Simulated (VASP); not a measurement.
These are LDA (Ceperley-Alder, Perdew-Zunger), VASP's LDA PAW potentials (set 64) (plane waves; VASP 6.6.1) values and carry that method's errors.

Input for VASP

### INCAR
```
# general
SYSTEM =MnSb
PREC   =Accurate
ENCUT  =300
LREAL  =.False.
LASPH  =.True.

# electronic loop
EDIFF  =1E-6   # SCF stop (eV)
NELM   =100   # most electronic steps
ALGO   =Normal   # blocked Davidson
LMAXMIX=4

# smearing
ISMEAR =1   # Methfessel-Paxton
SIGMA  =0.136   # width (eV)

# spin
ISPIN  =2   # spin-polarised
MAGMOM =4.0 4.0 4.0 4.0 0.0 0.0 0.0 0.0

# ions
ISIF   =2   # forces and stress, cell fixed

# output
LWAVE  =.False.
LCHARG =.False.
LORBIT =11   # lm-projected
```

POSCAR:
```
MnSb
1
    3.7932910000     0.0000000000     0.0000000000
   -1.8966450000     3.2850860000     0.0000000000
    0.0000000000     0.0000000000    12.7971440000
Mn Sb
4 4
Direct
  0.3333330000   0.6666670000   0.1250000000
  0.6666670000   0.3333330000   0.6250000000
  0.6666670000   0.3333330000   0.8750000000
  0.3333330000   0.6666670000   0.3750000000
  0.0000000000   0.0000000000   0.0000000000
  0.0000000000   0.0000000000   0.5000000000
  0.3333330000   0.6666670000   0.7500000000
  0.6666670000   0.3333330000   0.2500000000
```

**KPOINTS**
```
Automatic mesh
0
Gamma
2 2 1
0 0 0
```

POTCAR, in this order: Mn_pv Sb (LDA.64 set). Program: vasp_std.

Output of the run:

File OSZICAR:
```
       N       E                     dE             d eps       ncg     rms          rms(c)
DAV:   1     0.578409991261E+03    0.57841E+03   -0.28403E+04   472   0.994E+02
DAV:   2    -0.145669651661E+02   -0.59298E+03   -0.56593E+03   457   0.333E+02
DAV:   3    -0.578292299188E+02   -0.43262E+02   -0.41212E+02   501   0.993E+01
DAV:   4    -0.592794636278E+02   -0.14502E+01   -0.14400E+01   464   0.168E+01
DAV:   5    -0.593040235994E+02   -0.24560E-01   -0.24545E-01   469   0.266E+00    0.212E+01
DAV:   6    -0.607776173180E+02   -0.14736E+01   -0.52751E+01   452   0.468E+01    0.241E+01
DAV:   7    -0.565104131362E+02    0.42672E+01   -0.33049E+01   447   0.338E+01    0.824E+00
DAV:   8    -0.567461144001E+02   -0.23570E+00   -0.11134E+00   432   0.381E+00    0.344E+00
DAV:   9    -0.567942906455E+02   -0.48176E-01   -0.29618E-01   477   0.313E+00    0.136E+00
DAV:  10    -0.568151581859E+02   -0.20868E-01   -0.19965E-02   436   0.784E-01    0.750E-01
DAV:  11    -0.568209367460E+02   -0.57786E-02   -0.34489E-03   488   0.295E-01    0.319E-01
DAV:  12    -0.568217964768E+02   -0.85973E-03   -0.20182E-04   452   0.853E-02    0.181E-01
DAV:  13    -0.568218598042E+02   -0.63327E-04   -0.98879E-05   445   0.447E-02    0.940E-02
DAV:  14    -0.568218801045E+02   -0.20300E-04   -0.43516E-05   437   0.354E-02    0.255E-02
DAV:  15    -0.568218808458E+02   -0.74126E-06   -0.20651E-05   437   0.255E-02    0.114E-02
DAV:  16    -0.568218808952E+02   -0.49373E-07   -0.91882E-07   247   0.513E-03
   1 F= -.56821881E+02 E0= -.56814026E+02  d E =-.235650E-01  mag=    12.0058
```

### OUTCAR
```
------------------------ aborting loop because EDIFF is reached ----------------------------------------
  FORCE on cell =-STRESS in cart. coord.  units (eV):
  Direction    XX          YY          ZZ          XY          YZ          ZX
  --------------------------------------------------------------------------------------
  Total       -7.3865617     -7.3865600     -8.6037830     -0.0000011      0.0000000      0.0000000
  in kB      -74.2124811    -74.2124644    -86.4418533     -0.0000113      0.0000000      0.0000000
  external PRESSURE =     -78.2889329 kB  Pullay stress =       0.0000000 kB
  volume of cell :      159.47
      direct lattice vectors                 reciprocal lattice vectors
     3.793291000  0.000000000  0.000000000     0.263623329  0.152202977  0.000000000
    -1.896645000  3.285086000  0.000000000     0.000000000  0.304406034  0.000000000
     0.000000000  0.000000000 12.797144000     0.000000000  0.000000000  0.078142436
 POSITION                                       TOTAL-FORCE (eV/Angst)
 -----------------------------------------------------------------------------------
     -0.00000      2.19006      1.59964         0.000000     -0.000000      0.499565
      1.89665      1.09503      7.99822        -0.000000      0.000000      0.499565
      1.89665      1.09503     11.19750        -0.000000      0.000000     -0.499565
     -0.00000      2.19006      4.79893        -0.000000     -0.000000     -0.499565
      0.00000      0.00000      0.00000         0.000000      0.000000      0.000000
      0.00000      0.00000      6.39857         0.000000      0.000000      0.000000
     -0.00000      2.19006      9.59786         0.000000      0.000000      0.000000
      1.89665      1.09503      3.19929        -0.000000     -0.000000      0.000000
 -----------------------------------------------------------------------------------
    total drift:                               -0.002822      0.001629     -0.000933
  FREE ENERGIE OF THE ION-ELECTRON SYSTEM (eV)
  ---------------------------------------------------
  free  energy   TOTEN  =       -56.8218808952 eV

  energy  without entropy=      -56.7983159388  energy(sigma->0) =      -56.81402591

 total charge

# of ion       s       p       d       tot
------------------------------------------
    1        0.274   6.197   5.177  11.648
    2        0.274   6.197   5.177  11.648
    3        0.274   6.197   5.177  11.648
    4        0.274   6.197   5.177  11.648
    5        1.136   1.306   0.055   2.496
    6        1.136   1.306   0.055   2.496
    7        1.128   1.310   0.055   2.493
    8        1.128   1.310   0.055   2.493
--------------------------------------------------
tot          5.625  30.019  20.928  56.572

 magnetization (x)

# of ion       s       p       d       tot
------------------------------------------
    1        0.059   0.007   2.993   3.059
    2        0.059   0.007   2.993   3.059
    3        0.059   0.007   2.993   3.059
    4        0.059   0.007   2.993   3.059
    5        0.008  -0.141   0.009  -0.123
    6        0.008  -0.141   0.009  -0.123
    7        0.001  -0.133  -0.000  -0.133
    8        0.001  -0.133  -0.000  -0.133
--------------------------------------------------
tot          0.255  -0.521  11.991  11.725
```
(Selected blocks of OUTCAR.)

At this cut-off the stress carries a Pulay error, which pulls relaxed volumes low.  The moments were started parallel, and other spin orders were not tried in this run.

The structure was generated: MnSb was put into an ordered model structure, which need not be its known phase. The cell was not relaxed at this level. The k-mesh is coarse (spacing up to 0.96 per Å, 2π included), so the numbers may not be converged in it. The run is one of a series of settings (KPOINTS 2×2×1 Γ-centred mesh against the base run), some of them coarse on purpose.
